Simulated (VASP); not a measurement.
Here is the system:

```
Rh
1.0
    0.00000     1.88737     1.88737
    1.88737     0.00000     1.88737
    1.88737     1.88737     0.00000
Rh
1
Direct
  0.00000   0.00000   0.00000
```

Level of theory: PBEsol GGA, VASP's PBE PAW potentials (set 64) (plane waves; VASP 6.6.1). Run with 480 eV cut-off, 20×20×20 Γ-centred mesh, first-order Methfessel-Paxton smearing of 0.10 eV, potentials Rh_pv.

Each row applies one change to this cell, which was relaxed at other settings and keeps the small stress of the first row; at a fixed cut-off the stress holds a Pulay part, so it need not integrate to ΔE exactly. Stress is in GPa, positive when the cell is compressed.

```json
[
 {"change": "none", "ΔE (meV/atom)": "0.0", "σxx": "1.15", "σyy": "1.15", "σzz": "1.15", "largest shear component, with its sign (GPa)": "0.00", "largest force (eV/Å)": "0.000"},
 {"change": "uniaxial strain of +0.5 % along z", "ΔE (meV/atom)": "0.0", "σxx": "0.10", "σyy": "0.10", "σzz": "-1.21", "largest shear component, with its sign (GPa)": "0.00", "largest force (eV/Å)": "0.000"},
 {"change": "uniaxial strain of -0.5 % along z", "ΔE (meV/atom)": "1.0", "σxx": "2.24", "σyy": "2.24", "σzz": "3.56", "largest shear component, with its sign (GPa)": "0.00", "largest force (eV/Å)": "0.000"},
 {"change": "uniaxial strain of +1.0 % along z", "ΔE (meV/atom)": "0.9", "σxx": "-0.90", "σyy": "-0.90", "σzz": "-3.50", "largest shear component, with its sign (GPa)": "0.00", "largest force (eV/Å)": "0.000"},
 {"change": "uniaxial strain of -1.0 % along z", "ΔE (meV/atom)": "3.1", "σxx": "3.39", "σyy": "3.39", "σzz": "6.05", "largest shear component, with its sign (GPa)": "0.00", "largest force (eV/Å)": "0.000"},
 {"change": "uniaxial strain of +1.5 % along z", "ΔE (meV/atom)": "2.8", "σxx": "-1.86", "σyy": "-1.86", "σzz": "-5.72", "largest shear component, with its sign (GPa)": "0.00", "largest force (eV/Å)": "0.000"},
 {"change": "uniaxial strain of -1.5 % along z", "ΔE (meV/atom)": "6.2", "σxx": "4.57", "σyy": "4.57", "σzz": "8.64", "largest shear component, with its sign (GPa)": "0.00", "largest force (eV/Å)": "0.000"},
 {"change": "uniaxial strain of +2.0 % along z", "ΔE (meV/atom)": "5.7", "σxx": "-2.78", "σyy": "-2.78", "σzz": "-7.87", "largest shear component, with its sign (GPa)": "0.00", "largest force (eV/Å)": "0.000"},
 {"change": "uniaxial strain of -2.0 % along z", "ΔE (meV/atom)": "10.4", "σxx": "5.79", "σyy": "5.79", "σzz": "11.31", "largest shear component, with its sign (GPa)": "0.00", "largest force (eV/Å)": "0.000"},
 {"change": "uniaxial strain of +2.5 % along z", "ΔE (meV/atom)": "9.4", "σxx": "-3.66", "σyy": "-3.66", "σzz": "-9.96", "largest shear component, with its sign (GPa)": "0.00", "largest force (eV/Å)": "0.000"},
 {"change": "uniaxial strain of -2.5 % along z", "ΔE (meV/atom)": "15.8", "σxx": "7.07", "σyy": "7.07", "σzz": "14.06", "largest shear component, with its sign (GPa)": "0.00", "largest force (eV/Å)": "0.000"},
 {"change": "uniaxial strain of +3.0 % along z", "ΔE (meV/atom)": "13.9", "σxx": "-4.51", "σyy": "-4.51", "σzz": "-11.97", "largest shear component, with its sign (GPa)": "0.00", "largest force (eV/Å)": "0.000"},
 {"change": "uniaxial strain of -3.0 % along z", "ΔE (meV/atom)": "22.3", "σxx": "8.39", "σyy": "8.39", "σzz": "16.89", "largest shear component, with its sign (GPa)": "0.00", "largest force (eV/Å)": "0.000"}
]
```

Failed runs are left out, and for metals the shear rows, which the mesh's noise covers.

The compound is Rh in the fcc structure.
